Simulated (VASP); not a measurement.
# Te2W in VASP: notebook

Runs on Te2W. Level: PBE+D3(BJ). Tasks: single point.

Everything below comes from runs of VASP 6.6.1. Logs are shortened: lines on timing, memory, paths and dates and some standing lists are left out, and cuts for length are marked.

**1. The structure**

The cell holds a slab with vacuum, 3 atoms: a = 3.510 Å, b = 3.510 Å, c = 32.000 Å, α = 90.00°, β = 90.00°, γ = 120.00°.

The cell was built by a generator and needn't be a form met in nature.

**2. Single point, PBE+D3(BJ)**

Contents of INCAR:

```
PREC     = Accurate       # precision mode
ENCUT    = 520            # plane-wave cutoff, eV
EDIFF    = 1E-6           # SCF threshold, eV
ISMEAR   = 0              # smearing method
SIGMA    = 0.02           # smearing width, eV
LREAL    = F              # projectors in reciprocal space
LASPH    = T              # aspherical terms in the spheres
NELM     = 100            # most SCF steps
ALGO     = Normal         # electronic algorithm
ISIF     = 2              # what is computed and relaxed
LWAVE    = F              # write WAVECAR
LCHARG   = F              # write CHGCAR
LDIPOL   = T            
IDIPOL   = 3            
DIPOL    = 0.5 0.5 0.500
GGA      = PE             # functional
IVDW     = 12             # dispersion correction
NBANDS   = 20             # bands
```

Contents of KPOINTS:

```
regular mesh
0
Gamma
  9 9 1
```

Contents of POSCAR:

```
Te2W
1.0
    3.5098389235      0.0000000000      0.0000000000
   -1.7549194617      3.0396096709      0.0000000000
    0.0000000000      0.0000000000     32.0000000000
W Te
1 2
Direct
    0.0000000000      0.0000000000      0.5000000000
    0.3333333333      0.6666666667      0.5570032083
    0.3333333333      0.6666666667      0.4429967917
```

Potentials or basis: VASP PAW PBE potentials, release 64 (W_sv, Te).

Started as:

```console
$ cat potpaw_PBE.64/W_sv/POTCAR potpaw_PBE.64/Te/POTCAR > POTCAR
$ mpirun -np 1 vasp_std > vasp.out
```

OUTCAR:

```text
PREC = Accurate
   ENCUT = 520
   EDIFF = 1E-6
   ISMEAR = 0
   LREAL = F
   LASPH = T
   NELM = 100
   ISIF = 2
   GGA = PE
   IVDW = 12
 IVDW          = 12

 ion  position               nearest neighbor table
   1  0.000  0.000  0.500-   2 2.73   3 2.73   2 2.73   3 2.73   2 2.73   3 2.73
   2  0.333  0.667  0.557-   1 2.73   1 2.73   1 2.73   3 3.65
   3  0.333  0.667  0.443-   1 2.73   1 2.73   1 2.73   2 3.65

  LATTYP: Found a hexagonal cell.
 ALAT       =     3.5098389235
 C/A-ratio  =     9.1172275131

  Lattice vectors:

 A1 = (   3.5098389235,   0.0000000000,   0.0000000000)
 A2 = (  -1.7549194617,   3.0396096709,   0.0000000000)
 A3 = (   0.0000000000,   0.0000000000,  32.0000000000)

Analysis of symmetry for initial positions (statically):
=====================================================================
 Subroutine PRICEL returns:
 Original cell was already a primitive cell.

 Routine SETGRP: Setting up the symmetry group for a
 hexagonal supercell.

 Subroutine GETGRP returns: Found 12 space group operations
 (whereof 12 operations were pure point group operations)
 out of a pool of 24 trial point group operations.

The static configuration has the point symmetry D_3h.

Analysis of symmetry for dynamics (positions and initial velocities):
=====================================================================
 Subroutine PRICEL returns:
 Original cell was already a primitive cell.

 Routine SETGRP: Setting up the symmetry group for a
 hexagonal supercell.

 Subroutine GETGRP returns: Found 12 space group operations
 (whereof 12 operations were pure point group operations)
 out of a pool of 24 trial point group operations.

The dynamic configuration has the point symmetry D_3h.

 Subroutine INISYM returns: Found 12 space group operations
 (whereof 12 operations are pure point group operations),
 and found     1 'primitive' translations

----------------------------------------------------------------------------------------

                                     Primitive cell

  volume of cell :     341.3933

  direct lattice vectors                    reciprocal lattice vectors
     3.509838923  0.000000000  0.000000000     0.284913360  0.164494805  0.000000000
    -1.754919462  3.039609671  0.000000000     0.000000000  0.328989610  0.000000000
     0.000000000  0.000000000 32.000000000     0.000000000  0.000000000  0.031250000

  length of vectors
     3.509838923  3.509838923 32.000000000     0.328989610  0.328989610  0.031250000

  position of ions in fractional coordinates (direct lattice)
     0.000000000  0.000000000  0.500000000
     0.333333333  0.666666667  0.557003208
     0.333333333  0.666666667  0.442996792

  ion indices of the primitive-cell ions
   primitive index   ion index
                 1           1
                 2           2
                 3           3

----------------------------------------------------------------------------------------

 KPOINTS: regular mesh

Automatic generation of k-mesh.
 Grid dimensions read from file:
 generate k-points for:    9    9    1

 Generating k-lattice:

  Cartesian coordinates                     Fractional coordinates (reciprocal lattice)
     0.031657040  0.018277201  0.000000000     0.111111111 -0.000000000  0.000000000
     0.000000000  0.036554401  0.000000000     0.000000000  0.111111111  0.000000000
     0.000000000  0.000000000  0.031250000     0.000000000  0.000000000  1.000000000

  Length of vectors
     0.036554401  0.036554401  0.031250000

  Shift w.r.t. Gamma in fractional coordinates (k-lattice)
     0.000000000  0.000000000  0.000000000

 Subroutine IBZKPT returns following result:
 ===========================================

 Found     12 irreducible k-points:

 Following reciprocal coordinates:
            Coordinates               Weight
  0.000000  0.000000  0.000000      1.000000
  0.111111 -0.000000  0.000000      6.000000
  0.222222  0.000000  0.000000      6.000000
  0.333333  0.000000  0.000000      6.000000
  0.444444  0.000000  0.000000      6.000000
  0.111111  0.111111  0.000000      6.000000
  0.222222  0.111111  0.000000     12.000000
  0.333333  0.111111  0.000000     12.000000
  0.444444  0.111111  0.000000      6.000000
  0.222222  0.222222  0.000000      6.000000
  0.333333  0.222222  0.000000     12.000000
  0.333333  0.333333  0.000000      2.000000
   k-points           NKPTS =     12   k-points in BZ     NKDIM =     12   number of bands    NBANDS=     20
   number of dos      NEDOS =    301   number of ions     NIONS =      3
   total plane-waves  NPLWV = 188160
   dimension x,y,z NGX =    28 NGY =   28 NGZ =  240
   dimension x,y,z NGXF=    56 NGYF=   56 NGZF=  480
   ions per type =               1   2
   NGX,Y,Z   is equivalent  to a cutoff of  13.26, 13.26, 12.47 a.u.
   NGXF,Y,Z  is equivalent  to a cutoff of  26.52, 26.52, 24.94 a.u.
 SYSTEM =  unknown system
   PREC   = accura    normal or accurate (medium, high low for compatibility)
   ISTART =      0    job   : 0-new  1-cont  2-samecut
   ICHARG =      2    charge: 1-file 2-atom 10-const
   ISPIN  =      1    spin polarized calculation?
   LNONCOLLINEAR =      F non collinear calculations
   LSORBIT =      F    spin-orbit coupling
   LASPH  =      T    aspherical Exc in radial PAW
   ENCUT  =  520.0 eV  38.22 Ry    6.18 a.u.   6.53  6.53 59.50*2*pi/ulx,y,z
   NELM   =    100;   NELMIN=  2; NELMDL= -5     # of ELM steps
   EDIFF  = 0.1E-05   stopping-criterion for ELM
   LREAL  =      F    real-space projection
   EDIFFG = 0.1E-04   stopping-criterion for IOM
   NSW    =      0    number of steps for IOM
   IBRION =     -1    ionic relax: 0-MD 1-quasi-New 2-CG
   NFREE  =      0    steps in history (QN), initial steepest desc. (CG)
   ISIF   =      2    stress and relaxation
   ISYM   =      2    0-nonsym 1-usesym 2-fastsym
   POTIM  = 0.5000    time-step for ionic-motion
   TEBEG  =    0.0;   TEEND  =   0.0 temperature during run
   PSTRESS=    0.0 pullay stress
   NELECT =      26.0000    total number of electrons
   NUPDOWN=      -1.0000    fix difference up-down
   EMIN   =  10.00;   EMAX   =-10.00  energy-range for DOS
   EFERMI =   0.00;   METHOD = LEGACY
   ISMEAR =     0;   SIGMA  =   0.02  broadening in eV -4-tet -1-fermi 0-gaus
   EFERMI_NEDOS =   21; number of points for ismear=-14 and -15
   IALGO  =     38    algorithm
   IMIX   =      4    mixing-type and parameters
     AMIX     =   0.40;   BMIX     =  1.00
     AMIX_MAG =   1.60;   BMIX_MAG =  1.00
  volume/ion in A,a.u.               =     113.80       767.95
  Fermi-wavevector in a.u.,A,eV,Ry     =   0.693928  1.311333  6.551692  0.481536
  Thomas-Fermi vector in A             =   1.776278
   LORBIT       =      0    0 simple, 1 ext, 2 COOP (PROOUT), +10 PAW based schemes
   GGA     = PE    functional components
   LHFCALC =     F    Hartree Fock is set to
   AEXX    =    0.0000 exact exchange contribution
   IVDW    =    12    specifies the selected vdW correction
   LEPSILON=     F    determine dielectric tensor
   LRPA    =     F    only Hartree local field effects (RPA)
 non-spin polarized calculation
 Gauss-broadening in eV      SIGMA  =   0.02
  energy-cutoff  :      520.00
  volume of cell :      341.39
 maximum number of plane-waves:      9287
 NGX is ok and might be reduce to    28
   NGX = 13   NGY = 13   NGZ =119

 dipolmoment           0.000000      0.000000      0.000000 electrons x Angstroem

 number of electron      25.9999995 magnetization

 dipolmoment           0.000000      0.000000     -0.000000 electrons x Angstroem

 Free energy of the ion-electron system (eV)
  ---------------------------------------------------
  ext. energy  EPLUGINS =         0.00000000
  ---------------------------------------------------
  free energy    TOTEN  =       -19.42013097 eV

  energy without entropy =      -19.42013097  energy(sigma->0) =      -19.42013097

 E-fermi :  -1.7139     XC(G=0):  -2.6883

 val. band max:       -1.8868486164   @ k =   0.3333   0.3333   0.0000
 cond. band min:      -0.6938705553   @ k =   0.3333   0.3333   0.0000
 fundamental gap:      1.1929780611
 Fermi energy:        -1.7139434882

 k-point     1 :       0.0000    0.0000    0.0000
  band No.  band energies     occupation
      1     -75.8039      2.00000
      2     -40.0369      2.00000
      3     -39.9690      2.00000
      4     -39.9690      2.00000
      5     -15.0258      2.00000
      6     -13.8660      2.00000
[... 12 lines left out ...]
     19       2.3349      0.00000
     20       2.7987      0.00000

 k-point     2 :       0.1111   -0.0000    0.0000
  band No.  band energies     occupation
      1     -75.8034      2.00000
      2     -40.0342      2.00000
      3     -39.9822      2.00000
      4     -39.9721      2.00000
      5     -14.8405      2.00000
      6     -13.7440      2.00000
[... 12 lines left out ...]
     19       2.5508      0.00000
     20       3.0101      0.00000

 k-point     3 :       0.2222    0.0000    0.0000
  band No.  band energies     occupation
      1     -75.8023      2.00000
      2     -40.0275      2.00000
      3     -40.0154      2.00000
      4     -39.9801      2.00000
      5     -14.3147      2.00000
      6     -13.4002      2.00000
[... 12 lines left out ...]
     19       3.1555      0.00000
     20       3.5976      0.00000

 k-point     4 :       0.3333    0.0000    0.0000
  band No.  band energies     occupation
      1     -75.8010      2.00000
      2     -40.0528      2.00000
      3     -40.0199      2.00000
      4     -39.9891      2.00000
      5     -13.5630      2.00000
      6     -12.9229      2.00000
[... 153 lines left out ...]
 k-point    11 :       0.3333    0.2222    0.0000
  band No.  band energies     occupation
      1     -75.7998      2.00000
      2     -40.0640      2.00000
      3     -40.0216      2.00000
      4     -40.0127      2.00000
      5     -12.6281      2.00000
      6     -12.3471      2.00000
[... 12 lines left out ...]
     19       4.0857      0.00000
     20       4.9812      0.00000

 k-point    12 :       0.3333    0.3333    0.0000
  band No.  band energies     occupation
      1     -75.7995      2.00000
      2     -40.0530      2.00000
      3     -40.0407      2.00000
      4     -40.0114      2.00000
      5     -12.4276      2.00000
      6     -12.2218      2.00000
[... 12 lines left out ...]
     19       3.1107      0.00000
     20       5.1466      0.00000

------------------------ aborting loop because EDIFF is reached ----------------------------------------

 vacuum level on the upper side and lower side of the slab       (xc-potential included)        -0.006        -0.006

 Edisp (eV)   -1.16589

 E8    (eV) :    -0.5827

  FORCE on cell =-STRESS in cart. coord.  units (eV):
  Direction    XX          YY          ZZ          XY          YZ          ZX
  --------------------------------------------------------------------------------------
  -------------------------------------------------------------------------------------
  Total      -0.00223    -0.00223     0.04219    -0.00000     0.00000     0.00000
  in kB      -0.01048    -0.01048     0.19801    -0.00000     0.00000     0.00000
  external pressure =        0.06 kB  Pullay stress =        0.00 kB

 VOLUME and BASIS-vectors are now :
 -----------------------------------------------------------------------------
  energy-cutoff  :      520.00
  volume of cell :      341.39
      direct lattice vectors                 reciprocal lattice vectors
     3.509838923  0.000000000  0.000000000     0.284913360  0.164494805  0.000000000
    -1.754919462  3.039609671  0.000000000     0.000000000  0.328989610  0.000000000
     0.000000000  0.000000000 32.000000000     0.000000000  0.000000000  0.031250000

 POSITION                                       TOTAL-FORCE (eV/Angst)
 -----------------------------------------------------------------------------------
      0.00000      0.00000     16.00000        -0.000000      0.000000      0.000000
     -0.00000      2.02641     17.82410         0.000000     -0.000000      0.015507
     -0.00000      2.02641     14.17590        -0.000000      0.000000     -0.015507
 -----------------------------------------------------------------------------------
    total drift:                                0.000000     -0.000000     -0.000000

  FREE ENERGIE OF THE ION-ELECTRON SYSTEM (eV)
  ---------------------------------------------------
  free  energy   TOTEN  =       -20.5860214059 eV

  energy  without entropy=      -20.5860214059  energy(sigma->0) =      -20.58602141

 vacuum level on the upper side and lower side of the slab         2.761         2.761
```

It took 1.8 min on 1 thread of Intel Xeon 6975P-C (Granite Rapids), shared host; peak memory 0.46 GiB.

Results:

- Free energy: -20.5860 eV
- Largest force: 0.016 eV/Å
- Band gap on the k mesh: 1.19 eV, direct
- Dispersion energy per atom: -0.389 eV

Forces on the atoms (eV/Å):
```
W    0.000  0.000  0.000
Te   0.000  0.000  0.016
Te   0.000  0.000 -0.016
```

Caveat: spin-orbit coupling is left out, which moves the levels of the heavy elements. Expect the measured gap to be larger: semilocal functionals such as PBE lack the derivative discontinuity.

**3. Single point, PBE+D3(BJ)**

Contents of INCAR:

```
SYSTEM = Te2W
PREC = Accurate
ENCUT = 520
EDIFF = 1E-6
ISMEAR = 0
SIGMA = 0.02
LREAL = .False.
LASPH = .True.
NELM = 100
ALGO = Fast
ISIF = 2
LWAVE = .False.
LCHARG = .False.
LDIPOL = .True.
IDIPOL = 3
DIPOL = 0.5 0.5 0.500
GGA = PE
IVDW = 12
NBANDS = 20
```

Contents of KPOINTS:

```
Automatic mesh
0
Gamma
  9 9 1
  0 0 0
```

POSCAR is that of step 2.

Potentials or basis: VASP PAW PBE potentials, release 64 (W_sv, Te).

Started as:

```console
$ cat potpaw_PBE.64/W_sv/POTCAR potpaw_PBE.64/Te/POTCAR > POTCAR
$ mpirun -np 1 vasp_std > vasp.out
```

Wall time 2.1 min (1 thread of Intel Xeon 6975P-C (Granite Rapids), shared host); peak memory 0.48 GiB.

Results (log left out):

```
Free energy                : -20.5860 eV
Largest force              : 0.015 eV/Å
Band gap on the k mesh     : 1.19 eV, direct
Dispersion energy per atom : -0.389 eV
```

Forces on the atoms (eV/Å):
```
W    0.000  0.000  0.000
Te   0.000  0.000  0.015
Te   0.000  0.000 -0.015
```

Levels at points of the mesh, in eV from the valence-band top:
```
           k point  band 11  band 12  band 13  band 14  band 15  band 16
(0.00, 0.00, 0.00)    -0.84    -0.84    -0.63     3.19     3.19     3.46
```

Caveat: spin-orbit coupling is left out, which moves the levels of the heavy elements. A hybrid or GW would open this gap; PBE tends to underestimate it.

(Part 1 of 2 ends here.)
